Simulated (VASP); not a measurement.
Data:

```
CELL_PARAMETERS angstrom
      0.00000     2.92585     2.92585
      2.92585     0.00000     2.92585
      2.92585     2.92585     0.00000
ATOMIC_POSITIONS crystal
  Eu 0.00000 0.00000 0.00000
  S  0.50000 0.50000 0.50000
```

These are r2SCAN meta-GGA, VASP's PBE PAW potentials (set 64) (plane waves; VASP 6.6.1) values and carry that method's errors. Settings: 400 eV cut-off, 9×9×9 Γ-centred mesh, tetrahedra with Blöchl corrections, potentials Eu_2 S.

The 4f electrons are frozen in the core of the lanthanide potential, so 4f levels, which can set the real gap, and their magnetism are missing.

Q: Give the energies of bands 5 to 10 at the high-symmetry points, in eV from the valence-band maximum.

A: 
```csv
band,Γ,X,U,L,W
5,0.00,-1.39,-1.57,-2.87,-1.57
6,0.00,-0.45,-1.30,-1.39,-1.16
7,0.00,-0.45,-0.94,-1.39,-1.16
8,4.52,2.38,3.90,6.22,5.21
9,4.52,6.84,7.35,7.05,5.21
10,4.52,7.29,8.02,7.65,7.47
```

The gap is indirect, 2.38 eV, from the valence maximum at Γ to the conduction minimum at X.

The compound is EuS in the rock salt structure. It was relaxed first, which changed the volume by -6 %.
